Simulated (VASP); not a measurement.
MgO (rock salt) relaxed at rising pressure, in one space group throughout; other phases were not tried. The pressures are those reached. All values below come from PBEsol GGA, VASP's PBE PAW potentials (set 64) (plane waves; VASP 6.6.1).

```
P (GPa)  V (Å³/atom)    k-mesh
-------  -----------  --------
-0.30          9.327  11×11×11
5.01           9.042  11×11×11
10.01          8.810  11×11×11
19.98          8.422  11×11×11
29.96          8.104  11×11×11
```

Task: Fit an equation of state and predict the volume at 44.80 GPa.

Result: Least squares on the third-order Birch-Murnaghan form, P = (3B0/2)(y⁷ − y⁵)[1 + (3/4)(B′ − 4)(y² − 1)] with y = (V0/V)^(1/3), gives V0 = 9.310 Å³/atom, B0 = 162 GPa and B′ = 4.2, and so 7.719 Å³/atom. The run gave 7.719 Å³/atom, -0.0 % from the fit.

Pressures at which the relaxation failed are left out.

The compound is MgO in the rock salt structure. The cell was relaxed at this level under each applied pressure; the row at -0.30 GPa kept its starting cell.
